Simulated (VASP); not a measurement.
# Sr2Rh (Fd-3m) in VASP: single point with r2SCAN

Aim: the single point of Sr2Rh with r2SCAN.

Program: VASP 6.6.1. These are calculated values, not measurements. Logs are shortened: lines on timing, memory, paths and dates and some standing lists are left out, and cuts for length are marked.

## (1) The cell of the first run

It takes space group Fd-3m (No. 227, cubic). Conventional cell: a = 8.901 Å, b = 8.901 Å, c = 8.901 Å, α = 90.00°, β = 90.00°, γ = 90.00°. Sr (site symmetry -3m) has 6 Sr at 3.15 Å and 6 Rh at 3.69 Å within 4.1 Å. Rh (site symmetry -43m) has 12 Sr at 3.69 Å and 4 Rh at 3.85 Å within 4.8 Å.

## (2) Single point, r2SCAN

Contents of POSCAR:

```
Sr2Rh
1.0
    0.0000000000      4.4506845606      4.4506845606
    4.4506845606      0.0000000000      4.4506845606
    4.4506845606      4.4506845606      0.0000000000
Sr Rh
4 2
Direct
    0.6250000000      0.6250000000      0.6250000000
    0.1250000000      0.6250000000      0.6250000000
    0.6250000000      0.6250000000      0.1250000000
    0.6250000000      0.1250000000      0.6250000000
    0.0000000000      0.0000000000      0.0000000000
    0.2500000000      0.2500000000      0.2500000000
```

Contents of INCAR.step1:

```
PREC     = Accurate       # precision mode
ENCUT    = 520            # plane-wave cutoff, eV
ISMEAR   = 0              # smearing method
SIGMA    = 0.1            # smearing width, eV
LREAL    = False          # projectors in reciprocal space
LASPH    = True           # aspherical terms in the spheres
NELM     = 80             # most SCF steps
NBANDS   = 44             # bands
GGA      = PE             # functional
ALGO     = Normal         # electronic algorithm
EDIFF    = 1E-4           # SCF threshold, eV
LWAVE    = True           # write WAVECAR
LCHARG   = False          # write CHGCAR
```

Contents of INCAR.step2:

```
PREC     = Accurate       # precision mode
ENCUT    = 520            # plane-wave cutoff, eV
EDIFF    = 1E-6           # SCF threshold, eV
ISMEAR   = 0              # smearing method
SIGMA    = 0.1            # smearing width, eV
LREAL    = False          # projectors in reciprocal space
LASPH    = True           # aspherical terms in the spheres
NELM     = 80             # most SCF steps
ALGO     = Normal         # electronic algorithm
ISIF     = 2              # what is computed and relaxed
LWAVE    = False          # write WAVECAR
LCHARG   = False          # write CHGCAR
METAGGA  = R2SCAN         # meta-GGA
LMIXTAU  = True         
NBANDS   = 44             # bands
ISTART   = 1
```

Contents of KPOINTS:

```
Automatic mesh
0
Gamma
  8 8 8
```

Potentials or basis: VASP PAW PBE potentials, release 64 (Sr_sv, Rh_pv).

Run with:

```console
> cat potpaw_PBE.64/Sr_sv/POTCAR potpaw_PBE.64/Rh_pv/POTCAR > POTCAR
> cp INCAR.step1 INCAR
> mpirun -np 1 vasp_std > vasp.out
> cp INCAR.step2 INCAR
> mpirun -np 1 vasp_std > vasp.out
```

OUTCAR:

```text
PREC = Accurate
   ENCUT = 520
   EDIFF = 1E-6
   ISMEAR = 0
   LREAL = False
   LASPH = True
   NELM = 80
   ISIF = 2
   METAGGA = R2SCAN
   ISTART = 1

 ion  position               nearest neighbor table
   1  0.625  0.625  0.625-   2 3.15   3 3.15   4 3.15   3 3.15   4 3.15   2 3.15   6 3.69   5 3.69
                             6 3.69   5 3.69   6 3.69   5 3.69
   2  0.125  0.625  0.625-   1 3.15   3 3.15   4 3.15   1 3.15   3 3.15   4 3.15   5 3.69   6 3.69
                             5 3.69   6 3.69   6 3.69   5 3.69
   3  0.625  0.625  0.125-   1 3.15   1 3.15   2 3.15   4 3.15   4 3.15   2 3.15   6 3.69   5 3.69
                             6 3.69   5 3.69   6 3.69   5 3.69
   4  0.625  0.125  0.625-   1 3.15   3 3.15   1 3.15   2 3.15   3 3.15   2 3.15   6 3.69   5 3.69
                             6 3.69   5 3.69   6 3.69   5 3.69
   5  0.000  0.000  0.000-   1 3.69   3 3.69   4 3.69   1 3.69   2 3.69   3 3.69   1 3.69   2 3.69
                             4 3.69   2 3.69   3 3.69   4 3.69
   6  0.250  0.250  0.250-   1 3.69   2 3.69   4 3.69   1 3.69   2 3.69   3 3.69   1 3.69   3 3.69
                             4 3.69   2 3.69   3 3.69   4 3.69

  LATTYP: Found a face centered cubic cell.
 ALAT       =     8.9013691212

  Lattice vectors:

 A1 = (   0.0000000000,   4.4506845606,   4.4506845606)
 A2 = (   4.4506845606,   0.0000000000,   4.4506845606)
 A3 = (   4.4506845606,   4.4506845606,   0.0000000000)

Analysis of symmetry for initial positions (statically):
=====================================================================
 Subroutine PRICEL returns:
 Original cell was already a primitive cell.

 Routine SETGRP: Setting up the symmetry group for a
 face centered cubic supercell.

 Subroutine GETGRP returns: Found 48 space group operations
 (whereof 24 operations were pure point group operations)
 out of a pool of 48 trial point group operations.

The static configuration has the point symmetry T_d .
 The point group associated with its full space group is O_h .

Analysis of symmetry for dynamics (positions and initial velocities):
=====================================================================
 Subroutine PRICEL returns:
 Original cell was already a primitive cell.

 Routine SETGRP: Setting up the symmetry group for a
 face centered cubic supercell.

 Subroutine GETGRP returns: Found 48 space group operations
 (whereof 24 operations were pure point group operations)
 out of a pool of 48 trial point group operations.

The dynamic configuration has the point symmetry T_d .
 The point group associated with its full space group is O_h .

 Subroutine INISYM returns: Found 48 space group operations
 (whereof 24 operations are pure point group operations),
[... 105 lines left out ...]
   LREAL  =      F    real-space projection
   EDIFFG = 0.1E-04   stopping-criterion for IOM
   NSW    =      0    number of steps for IOM
   IBRION =     -1    ionic relax: 0-MD 1-quasi-New 2-CG
   NFREE  =      0    steps in history (QN), initial steepest desc. (CG)
   ISIF   =      2    stress and relaxation
   ISYM   =      2    0-nonsym 1-usesym 2-fastsym
   POTIM  = 0.5000    time-step for ionic-motion
   TEBEG  =    0.0;   TEEND  =   0.0 temperature during run
   PSTRESS=    0.0 pullay stress
   NELECT =      70.0000    total number of electrons
   NUPDOWN=      -1.0000    fix difference up-down
   EMIN   =  10.00;   EMAX   =-10.00  energy-range for DOS
   EFERMI =   0.00;   METHOD = LEGACY
   ISMEAR =     0;   SIGMA  =   0.10  broadening in eV -4-tet -1-fermi 0-gaus
   EFERMI_NEDOS =   21; number of points for ismear=-14 and -15
   IALGO  =     38    algorithm
   IMIX   =      4    mixing-type and parameters
     AMIX     =   0.40;   BMIX     =  1.00
     AMIX_MAG =   1.60;   BMIX_MAG =  1.00
  volume/ion in A,a.u.               =      29.39       198.32
  Fermi-wavevector in a.u.,A,eV,Ry     =   1.203199  2.273716 19.696980  1.447687
  Thomas-Fermi vector in A             =   2.338959
   LORBIT       =      0    0 simple, 1 ext, 2 COOP (PROOUT), +10 PAW based schemes
   METAGGA = R2SCAN    functional components
   LHFCALC =     F    Hartree Fock is set to
   AEXX    =    0.0000 exact exchange contribution
   IVDW    =     0    specifies the selected vdW correction
   LEPSILON=     F    determine dielectric tensor
   LRPA    =     F    only Hartree local field effects (RPA)
 non-spin polarized calculation
 Gauss-broadening in eV      SIGMA  =   0.10
  energy-cutoff  :      520.00
  volume of cell :      176.32
 maximum number of plane-waves:      4771
   NGX = 23   NGY = 23   NGZ = 23

 number of electron      69.9999987 magnetization

 Free energy of the ion-electron system (eV)
  ---------------------------------------------------
  ext. energy  EPLUGINS =         0.00000000
  ---------------------------------------------------
  free energy    TOTEN  =      -102.24004819 eV

  energy without entropy =     -102.23270052  energy(sigma->0) =     -102.23637435

 E-fermi :   3.6550     XC(G=0): -10.0826

 val. band max:        3.6382726133   @ k =   0.5000   0.3750   0.0000
 cond. band min:       3.6850812322   @ k =  -0.1250   0.1250   0.0000
 fundamental gap:      0.0468086190
 Fermi energy:         3.6549718058

 k-point     1 :       0.0000    0.0000    0.0000
  band No.  band energies     occupation
      1     -42.4096      2.00000
      2     -42.4096      2.00000
      3     -42.4096      2.00000
      4     -42.4064      2.00000
      5     -42.4064      2.00000
      6     -42.4064      2.00000
[... 1117 lines left out ...]
     43       6.1383      0.00000
     44       6.3064      0.00000

 [... further k-points ...]
[... 5 lines left out ...]
  --------------------------------------------------------------------------------------
  -------------------------------------------------------------------------------------
  Total        0.1458321      0.1458321      0.1458321     -0.0000000     -0.0000000      0.0000000
  in kB        1.3251142      1.3251142      1.3251142     -0.0000000     -0.0000000      0.0000000
  external PRESSURE =       1.3251142 kB  Pullay stress =       0.0000000 kB

 VOLUME and BASIS-vectors are now :
 -----------------------------------------------------------------------------
  energy-cutoff  :      520.00
  volume of cell :      176.32
      direct lattice vectors                 reciprocal lattice vectors
     0.000000000  4.450684561  4.450684561    -0.112342269  0.112342269  0.112342269
     4.450684561  0.000000000  4.450684561     0.112342269 -0.112342269  0.112342269
     4.450684561  4.450684561  0.000000000     0.112342269  0.112342269 -0.112342269

 POSITION                                       TOTAL-FORCE (eV/Angst)
 -----------------------------------------------------------------------------------
      5.56336      5.56336      5.56336         0.000000      0.000000     -0.000000
      5.56336      3.33801      3.33801         0.000000      0.000000     -0.000000
      3.33801      3.33801      5.56336         0.000000      0.000000     -0.000000
      3.33801      5.56336      3.33801         0.000000      0.000000     -0.000000
      0.00000      0.00000      0.00000        -0.000000      0.000000      0.000000
      2.22534      2.22534      2.22534        -0.000000     -0.000000     -0.000000
 -----------------------------------------------------------------------------------
    total drift:                               -0.000000      0.000000     -0.000000

  FREE ENERGIE OF THE ION-ELECTRON SYSTEM (eV)
  ---------------------------------------------------
  free  energy   TOTEN  =      -102.2400481879 eV

  energy  without entropy=     -102.2327005219  energy(sigma->0) =     -102.23637435
```

OSZICAR.step1:

```text
N       E                     dE             d eps       ncg     rms          rms(c)
DAV:   1     0.563726603271E+03    0.56373E+03   -0.38177E+04  2816   0.151E+03
DAV:   2     0.226796496413E+02   -0.54105E+03   -0.52954E+03  2852   0.395E+02
DAV:   3    -0.132316661128E+02   -0.35911E+02   -0.34933E+02  4444   0.779E+01
DAV:   4    -0.153963540710E+02   -0.21647E+01   -0.21338E+01  3524   0.151E+01
DAV:   5    -0.154838410543E+02   -0.87487E-01   -0.87381E-01  3800   0.279E+00    0.359E+01
DAV:   6    -0.165518012428E+02   -0.10680E+01   -0.11125E+01  3164   0.112E+01    0.129E+01
DAV:   7    -0.171783639119E+02   -0.62656E+00   -0.25495E+01  3364   0.147E+01    0.341E+01
DAV:   8    -0.154647095660E+02    0.17137E+01   -0.20782E+01  2920   0.122E+01    0.798E+00
DAV:   9    -0.150905233981E+02    0.37419E+00   -0.85156E-01  3504   0.295E+00    0.402E+00
DAV:  10    -0.150350198850E+02    0.55504E-01   -0.13447E-01  3428   0.705E-01    0.250E+00
DAV:  11    -0.150002766876E+02    0.34743E-01   -0.63150E-02  3324   0.542E-01    0.106E+00
DAV:  12    -0.149973492443E+02    0.29274E-02   -0.96173E-03  3032   0.211E-01    0.562E-01
DAV:  13    -0.149957977317E+02    0.15515E-02   -0.93722E-03  3060   0.252E-01    0.190E-01
DAV:  14    -0.149957575128E+02    0.40219E-04   -0.70763E-04  2744   0.774E-02
   1 F= -.14995758E+02 E0= -.14991629E+02  d E =-.825643E-02
```

It took 34 min on 1 thread of Intel Xeon 8259CL, shared host; peak memory 0.48 GiB.

What came out:

- Free energy: -102.2400 eV
- Pressure: 0.1 GPa
- Band gap on the k mesh: zero (bands 35 and 36 overlap by 0.68 eV)

Caveat: the PAW data sets were made with another functional, which shifts forces and pressure a little.

The gap in the log of VASP goes by the Fermi energy; the results here count the filled bands.